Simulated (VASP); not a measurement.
# LuAu in VASP: single point with PBE

Aim: the single point of LuAu with PBE.

All numbers are computed with VASP 6.6.1; they aren't measurements. Logs are shortened: lines on timing, memory, paths and dates and some standing lists are left out, and cuts for length are marked.

### 1 The slab as given

The cell holds a slab with vacuum, 8 atoms: a = 3.413 Å, b = 3.413 Å, c = 21.954 Å, α = 90.00°, β = 90.00°, γ = 89.34°.

The cell was built by a generator and needn't be a form met in nature.

### 2 Single point, PBE

The input, INCAR:

```
PREC     = Accurate       # precision mode
ENCUT    = 520            # plane-wave cutoff, eV
EDIFF    = 1E-6           # SCF threshold, eV
ISMEAR   = -1             # smearing method
SIGMA    = 0.1            # smearing width, eV
LREAL    = F              # projectors in reciprocal space
LASPH    = T              # aspherical terms in the spheres
NELM     = 100            # most SCF steps
ALGO     = Fast           # electronic algorithm
ISIF     = 2              # what is computed and relaxed
LWAVE    = F              # write WAVECAR
LCHARG   = F              # write CHGCAR
GGA      = PE             # functional
NBANDS   = 82             # bands
```

The input, KPOINTS:

```
regular mesh
0
Gamma
  4 4 1
```

The input, POSCAR:

```
LuAu
1.0
   -3.4131150000      0.0000000000      0.0000000000
   -0.0390280000      3.4126180000      0.0000000000
    0.0000000000      0.0000000000    -21.9543380000
Au Lu
4 4
Direct
    0.9876612954      0.9897360326      0.8860958595
    0.9548653153      0.9683014624      0.7270549902
    0.9510009274      0.9230672756      0.5794170610
    0.9843322763      0.9217419002      0.4165567643
    0.4908087070      0.5042902546      0.9658574082
    0.4880507118      0.4745002224      0.8023310017
    0.4964713684      0.4699734925      0.6479841478
    0.4613612368      0.4207502861      0.4949840892
```

Potentials or basis: VASP PAW PBE potentials, release 64 (Au, Lu).

Launch:

```console
> cat potpaw_PBE.64/Au/POTCAR potpaw_PBE.64/Lu/POTCAR > POTCAR
> mpirun -np 1 vasp_std > vasp.out
```

OUTCAR:

```text
PREC = Accurate
   ENCUT = 520
   EDIFF = 1E-6
   ISMEAR = -1
   LREAL = F
   LASPH = T
   NELM = 100
   ISIF = 2
   GGA = PE

 ion  position               nearest neighbor table
   1  0.988  0.990  0.886-   5 2.95   5 2.96   5 2.99   6 2.99   6 3.02   5 3.03   6 3.05   6 3.07
                             2 3.49
   2  0.955  0.968  0.727-   6 2.86   6 2.86   7 2.89   7 2.90   6 2.97   6 3.02   7 3.04   7 3.07
                             3 3.25   1 3.49
   3  0.951  0.923  0.579-   7 2.67   7 2.84   7 2.84   8 3.01   8 3.04   7 3.05   8 3.06   8 3.07
                             2 3.25   4 3.58
   4  0.984  0.922  0.417-   8 2.91   8 2.93   8 3.00   8 3.02   3 3.58
   5  0.491  0.504  0.966-   1 2.95   1 2.96   1 2.99   1 3.03   6 3.59
   6  0.488  0.475  0.802-   2 2.86   2 2.86   2 2.97   1 2.99   2 3.02   1 3.02   1 3.05   1 3.07
                             7 3.39   5 3.59
   7  0.496  0.470  0.648-   3 2.67   3 2.84   3 2.84   2 2.89   2 2.90   2 3.04   3 3.05   2 3.07
                             8 3.37   6 3.39
   8  0.461  0.421  0.495-   4 2.91   4 2.93   4 3.00   3 3.01   4 3.02   3 3.04   3 3.06   3 3.07
                             7 3.37

  LATTYP: Found a simple monoclinic cell.
 ALAT       =     3.4128411622
 B/A-ratio  =     6.4328625202
 C/A-ratio  =     1.0000802375
 COS(beta)  =    -0.0114356333

  Lattice vectors:

 A1 = (  -0.0390280000,   3.4126180000,   0.0000000000)
 A2 = (   0.0000000000,   0.0000000000,  21.9543380000)
 A3 = (   3.4131150000,   0.0000000000,   0.0000000000)

Analysis of symmetry for initial positions (statically):
=====================================================================
 Subroutine PRICEL returns:
 Original cell was already a primitive cell.

 Routine SETGRP: Setting up the symmetry group for a
 simple monoclinic supercell.

 Subroutine GETGRP returns: Found  1 space group operations
 (whereof  1 operations were pure point group operations)
 out of a pool of  4 trial point group operations.

The static configuration has the point symmetry C_1 .

Analysis of symmetry for dynamics (positions and initial velocities):
=====================================================================
 Subroutine PRICEL returns:
 Original cell was already a primitive cell.

 Routine SETGRP: Setting up the symmetry group for a
 simple monoclinic supercell.

 Subroutine GETGRP returns: Found  1 space group operations
 (whereof  1 operations were pure point group operations)
 out of a pool of  4 trial point group operations.

The dynamic configuration has the point symmetry C_1 .

 Subroutine INISYM returns: Found  1 space group operations
 (whereof  1 operations are pure point group operations),
 and found     1 'primitive' translations

----------------------------------------------------------------------------------------

                                     Primitive cell

  volume of cell :     255.7166

  direct lattice vectors                    reciprocal lattice vectors
    -3.413115000  0.000000000  0.000000000    -0.292987491 -0.003350717  0.000000000
    -0.039028000  3.412618000  0.000000000     0.000000000  0.293030160  0.000000000
     0.000000000  0.000000000-21.954338000     0.000000000  0.000000000 -0.045549085

  length of vectors
     3.413115000  3.412841162 21.954338000     0.293006650  0.293030160  0.045549085

  position of ions in fractional coordinates (direct lattice)
     0.987661295  0.989736033  0.886095860
     0.954865315  0.968301462  0.727054990
     0.951000927  0.923067276  0.579417061
     0.984332276  0.921741900  0.416556764
     0.490808707  0.504290255  0.965857408
     0.488050712  0.474500222  0.802331002
     0.496471368  0.469973493  0.647984148
     0.461361237  0.420750286  0.494984089

  ion indices of the primitive-cell ions
   primitive index   ion index
                 1           1
                 2           2
                 3           3
                 4           4
                 5           5
                 6           6
                 7           7
                 8           8

----------------------------------------------------------------------------------------

 KPOINTS: regular mesh

Automatic generation of k-mesh.
 Grid dimensions read from file:
 generate k-points for:    4    4    1

 Generating k-lattice:

  Cartesian coordinates                     Fractional coordinates (reciprocal lattice)
    -0.073246873 -0.000837679  0.000000000     0.250000000  0.000000000  0.000000000
     0.000000000  0.073257540  0.000000000     0.000000000  0.250000000  0.000000000
     0.000000000  0.000000000 -0.045549085     0.000000000  0.000000000  1.000000000

  Length of vectors
     0.073251663  0.073257540  0.045549085

  Shift w.r.t. Gamma in fractional coordinates (k-lattice)
     0.000000000  0.000000000  0.000000000

 Subroutine IBZKPT returns following result:
 ===========================================

 Found     10 irreducible k-points:

 Following reciprocal coordinates:
            Coordinates               Weight
  0.000000  0.000000  0.000000      1.000000
  0.250000  0.000000  0.000000      2.000000
  0.500000  0.000000  0.000000      1.000000
  0.000000  0.250000  0.000000      2.000000
  0.250000  0.250000  0.000000      2.000000
  0.500000  0.250000  0.000000      2.000000
 -0.250000  0.250000  0.000000      2.000000
  0.000000  0.500000  0.000000      1.000000
  0.250000  0.500000  0.000000      2.000000
  0.500000  0.500000  0.000000      1.000000
   k-points           NKPTS =     10   k-points in BZ     NKDIM =     10   number of bands    NBANDS=     82
   number of dos      NEDOS =    301   number of ions     NIONS =      8
   total plane-waves  NPLWV = 131712
   dimension x,y,z NGX =    28 NGY =   28 NGZ =  168
   dimension x,y,z NGXF=    56 NGYF=   56 NGZF=  336
   ions per type =               4   4
   NGX,Y,Z   is equivalent  to a cutoff of  13.64, 13.64, 12.72 a.u.
   NGXF,Y,Z  is equivalent  to a cutoff of  27.28, 27.28, 25.44 a.u.
 SYSTEM =  unknown system
   PREC   = accura    normal or accurate (medium, high low for compatibility)
   ISTART =      0    job   : 0-new  1-cont  2-samecut
   ICHARG =      2    charge: 1-file 2-atom 10-const
   ISPIN  =      1    spin polarized calculation?
   LNONCOLLINEAR =      F non collinear calculations
   LSORBIT =      F    spin-orbit coupling
   LASPH  =      T    aspherical Exc in radial PAW
   ENCUT  =  520.0 eV  38.22 Ry    6.18 a.u.   6.35  6.35 40.82*2*pi/ulx,y,z
   NELM   =    100;   NELMIN=  2; NELMDL= -5     # of ELM steps
   EDIFF  = 0.1E-05   stopping-criterion for ELM
   LREAL  =      F    real-space projection
   EDIFFG = 0.1E-04   stopping-criterion for IOM
   NSW    =      0    number of steps for IOM
   IBRION =     -1    ionic relax: 0-MD 1-quasi-New 2-CG
   NFREE  =      0    steps in history (QN), initial steepest desc. (CG)
   ISIF   =      2    stress and relaxation
   ISYM   =      2    0-nonsym 1-usesym 2-fastsym
   POTIM  = 0.5000    time-step for ionic-motion
   TEBEG  =    0.0;   TEEND  =   0.0 temperature during run
   PSTRESS=    0.0 pullay stress
   NELECT =     144.0000    total number of electrons
   NUPDOWN=      -1.0000    fix difference up-down
   EMIN   =  10.00;   EMAX   =-10.00  energy-range for DOS
   EFERMI =   0.00;   METHOD = LEGACY
   ISMEAR =    -1;   SIGMA  =   0.10  broadening in eV -4-tet -1-fermi 0-gaus
   EFERMI_NEDOS =   21; number of points for ismear=-14 and -15
   IALGO  =     68    algorithm
   IMIX   =      4    mixing-type and parameters
     AMIX     =   0.40;   BMIX     =  1.00
     AMIX_MAG =   1.60;   BMIX_MAG =  1.00
  volume/ion in A,a.u.               =      31.96       215.71
  Fermi-wavevector in a.u.,A,eV,Ry     =   1.351894  2.554709 24.866249  1.827618
  Thomas-Fermi vector in A             =   2.479278
   LORBIT       =      0    0 simple, 1 ext, 2 COOP (PROOUT), +10 PAW based schemes
   GGA     = PE    functional components
   LHFCALC =     F    Hartree Fock is set to
   AEXX    =    0.0000 exact exchange contribution
   IVDW    =     0    specifies the selected vdW correction
   LEPSILON=     F    determine dielectric tensor
   LRPA    =     F    only Hartree local field effects (RPA)
 non-spin polarized calculation
 RMM-DIIS sequential band-by-band and
  energy-cutoff  :      520.00
  volume of cell :      255.72
 maximum number of plane-waves:      6928
 NGX is ok and might be reduce to    28
   NGX = 13   NGY = 13   NGZ = 81

 number of electron     144.0000016 magnetization

 Free energy of the ion-electron system (eV)
  ---------------------------------------------------
  ext. energy  EPLUGINS =         0.00000000
  ---------------------------------------------------
  free energy    TOTEN  =       -35.10374976 eV

  energy without entropy =      -34.86641108  energy(sigma->0) =      -34.98508042

 E-fermi :   2.7825     XC(G=0):  -8.6019

 val. band max:        2.7739429689   @ k =   0.2500   0.5000   0.0000
 cond. band min:       2.8227670907   @ k =  -0.2500   0.2500   0.0000
 fundamental gap:      0.0488241218
 Fermi energy:         2.7825019320

 k-point     1 :       0.0000    0.0000    0.0000
  band No.  band energies     occupation
      1     -54.4557      2.00000
      2     -53.9686      2.00000
      3     -53.9042      2.00000
      4     -53.7118      2.00000
      5     -25.2266      2.00000
      6     -24.9287      2.00000
[... 74 lines left out ...]
     81       5.2702      0.00000
     82       5.8628      0.00000

 k-point     2 :       0.2500    0.0000    0.0000
  band No.  band energies     occupation
      1     -54.4500      2.00000
      2     -53.9627      2.00000
      3     -53.8982      2.00000
      4     -53.7057      2.00000
      5     -25.2095      2.00000
      6     -25.0753      2.00000
[... 74 lines left out ...]
     81       5.2381      0.00000
     82       5.5125      0.00000

 k-point     3 :       0.5000    0.0000    0.0000
  band No.  band energies     occupation
      1     -54.4443      2.00000
      2     -53.9568      2.00000
      3     -53.8922      2.00000
      4     -53.6996      2.00000
      5     -25.2195      2.00000
      6     -25.1921      2.00000
[... 74 lines left out ...]
     81       4.6481      0.00000
     82       5.1107      0.00000

 k-point     4 :       0.0000    0.2500    0.0000
  band No.  band energies     occupation
      1     -54.4500      2.00000
      2     -53.9627      2.00000
      3     -53.8982      2.00000
      4     -53.7057      2.00000
      5     -25.2094      2.00000
      6     -25.0772      2.00000
[... 74 lines left out ...]
     81       5.1973      0.00000
     82       5.5278      0.00000

 k-point     5 :       0.2500    0.2500    0.0000
  band No.  band energies     occupation
      1     -54.4444      2.00000
      2     -53.9569      2.00000
      3     -53.8923      2.00000
      4     -53.6997      2.00000
      5     -25.1942      2.00000
      6     -25.0656      2.00000
[... 74 lines left out ...]
     81       4.9953      0.00000
     82       5.2274      0.00000

 k-point     6 :       0.5000    0.2500    0.0000
  band No.  band energies     occupation
      1     -54.4388      2.00000
      2     -53.9511      2.00000
      3     -53.8864      2.00000
      4     -53.6937      2.00000
      5     -25.2015      2.00000
      6     -25.1787      2.00000
[... 74 lines left out ...]
     81       5.3876      0.00000
     82       6.0424      0.00000

 k-point     7 :      -0.2500    0.2500    0.0000
  band No.  band energies     occupation
      1     -54.4444      2.00000
      2     -53.9569      2.00000
      3     -53.8923      2.00000
      4     -53.6997      2.00000
      5     -25.1940      2.00000
      6     -25.0632      2.00000
[... 74 lines left out ...]
     81       4.9907      0.00000
     82       5.2174      0.00000

 k-point     8 :       0.0000    0.5000    0.0000
  band No.  band energies     occupation
      1     -54.4443      2.00000
      2     -53.9568      2.00000
      3     -53.8922      2.00000
      4     -53.6995      2.00000
      5     -25.2217      2.00000
      6     -25.1919      2.00000
[... 74 lines left out ...]
     81       4.6473      0.00000
     82       5.1694      0.00000

 k-point     9 :       0.2500    0.5000    0.0000
  band No.  band energies     occupation
      1     -54.4387      2.00000
      2     -53.9511      2.00000
      3     -53.8864      2.00000
      4     -53.6937      2.00000
      5     -25.2037      2.00000
      6     -25.1785      2.00000
[... 74 lines left out ...]
     81       5.3832      0.00000
     82       6.0013      0.00000

 k-point    10 :       0.5000    0.5000    0.0000
  band No.  band energies     occupation
      1     -54.4332      2.00000
      2     -53.9453      2.00000
      3     -53.8806      2.00000
      4     -53.6878      2.00000
      5     -25.1882      2.00000
      6     -25.1810      2.00000
[... 74 lines left out ...]
     81       5.0693      0.00000
     82       5.2651      0.00000

------------------------ aborting loop because EDIFF is reached ----------------------------------------

  FORCE on cell =-STRESS in cart. coord.  units (eV):
  Direction    XX          YY          ZZ          XY          YZ          ZX
  --------------------------------------------------------------------------------------
  -------------------------------------------------------------------------------------
  Total        6.5596090      6.5920706     10.2899400      0.2157828      1.4033731     -0.6097926
  in kB       41.0988428     41.3022288     64.4710111      1.3519745      8.7927515     -3.8206198
  external PRESSURE =      48.9573609 kB  Pullay stress =       0.0000000 kB

 VOLUME and BASIS-vectors are now :
 -----------------------------------------------------------------------------
  energy-cutoff  :      520.00
  volume of cell :      255.72
      direct lattice vectors                 reciprocal lattice vectors
    -3.413115000  0.000000000  0.000000000    -0.292987491 -0.003350717  0.000000000
    -0.039028000  3.412618000  0.000000000     0.000000000  0.293030160  0.000000000
     0.000000000  0.000000000-21.954338000     0.000000000  0.000000000 -0.045549085

 POSITION                                       TOTAL-FORCE (eV/Angst)
 -----------------------------------------------------------------------------------
     -3.40963      3.37759    -19.45365        -0.022198     -0.000136     -0.509689
     -3.29686      3.30444    -15.96201        -0.540588      0.064117      0.193269
     -3.28190      3.15008    -12.72072        -0.690816      0.629436      0.948253
     -3.39561      3.14555     -9.14523         0.160935     -0.005099     -0.351872
     -1.69487      1.72095    -21.20476         0.016745     -0.085102     -0.069981
     -1.68429      1.61929    -17.61465         0.264223      0.024206     -0.856425
     -1.71286      1.60384    -14.22606         0.942222     -0.653099     -0.888296
     -1.59110      1.43586    -10.86705        -0.130523      0.025677      1.534741
 -----------------------------------------------------------------------------------
    total drift:                                0.000002     -0.000381      0.000820

  FREE ENERGIE OF THE ION-ELECTRON SYSTEM (eV)
  ---------------------------------------------------
  free  energy   TOTEN  =       -35.1037497586 eV

  energy  without entropy=      -34.8664110793  energy(sigma->0) =      -34.98508042
```

It took 20 min on 1 thread of Intel Xeon Platinum 8559C (Emerald Rapids), shared host; peak memory 0.41 GiB.

Results:

```yaml
Free_energy: -35.1037 eV
Largest_force: 1.540 eV/Å
Band_gap_on_the_k_mesh: none (metal or under the smearing width)
```

Forces in eV/Å, atoms in the order of the input:
```
Au  -0.022  0.000 -0.510
Au  -0.541  0.064  0.193
Au  -0.691  0.629  0.948
Au   0.161 -0.005 -0.352
Lu   0.017 -0.085 -0.070
Lu   0.264  0.024 -0.856
Lu   0.942 -0.653 -0.888
Lu  -0.131  0.026  1.535
```

Caveat: the k mesh is coarse (spacing up to 0.46 Å⁻¹), so the values aren't converged. The run has no spin-orbit coupling, so splittings on Au, Lu are missing.
